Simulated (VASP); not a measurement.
VASP runs on HfO$_{2}$ (fluorite) share one base input (PBE GGA, plane waves, VASP's PBE PAW potentials (set 64)) and change the settings named in each case.

### KPOINTS
```
kpoints
0
gamma
7 7 7
```

### POSCAR
```
HfO2
3.6102370
  0.0000000000   0.7200302916   0.6939428076
  0.7115579947   0.0000000000   0.6939428076
  0.7115579947   0.7200302916   0.0000000000
Hf O
1 2
Cartesian
  0.0000000000   0.0000000000   0.0000000000
  0.3557789973   0.3600151458   0.3469714038
  1.0885143810   1.0800454375   1.0409142114
```

**INCAR**
```
# general
SYSTEM  = HfO2
PREC    = Accurate
ENCUT   = 520
LREAL   = .False.
LASPH   = .True.

# electronic loop
EDIFF   = 1E-6
NELM    = 100
ALGO    = Normal
LMAXMIX = 6

# smearing
ISMEAR  = 0
SIGMA   = 0.05

# functional
GGA     = PE

# ions
ISIF    = 2

# output
LWAVE   = .False.
LCHARG  = .False.
```

POTCAR, in this order: Hf_pv O (PBE.64 set). Program: vasp_std.

```
change                             E(σ→0) (eV/atom)  pressure (GPa)  largest force (eV/Å)  irreducible k-points
---------------------------------  ----------------  --------------  --------------------  --------------------
base run                                   -10.0573           -5.52                 0.735                   100
KPOINTS 2×2×2 Monkhorst-Pack mesh          -10.0811           -6.03                 0.768                     8
KPOINTS 4×4×4 Monkhorst-Pack mesh                 ?           -5.53                     ?                    64
KPOINTS 5×5×5 Monkhorst-Pack mesh          -10.0573           -5.53                 0.735                    39
KPOINTS 6×6×6 Monkhorst-Pack mesh          -10.0573           -5.53                 0.735                   216
```

**Question.** What belongs in the gaps?

**Answer.** 
- KPOINTS 4×4×4 Monkhorst-Pack mesh, E(σ→0) (eV/atom): -10.0575
- KPOINTS 4×4×4 Monkhorst-Pack mesh, largest force (eV/Å): 0.736

Unless said otherwise, spin-orbit coupling is left out, though it shifts the bands of the heavy elements here. The base run's pressure lies +0.26 GPa from that at 700 eV (Pulay error).

Left out are runs that ran out of time, are held back, or changed the cell or the kind of run, fixed moments of cells without a moment, rows past the twelfth, gaps on odd meshes, pressures of charged cells and columns that move by less than the noise.

The compound is HfO2 in the fluorite structure, the high-temperature cubic form, which is unstable at 0 K; the monoclinic form is the stable one. The cell was not relaxed at this level, it is distorted from the ideal structure.
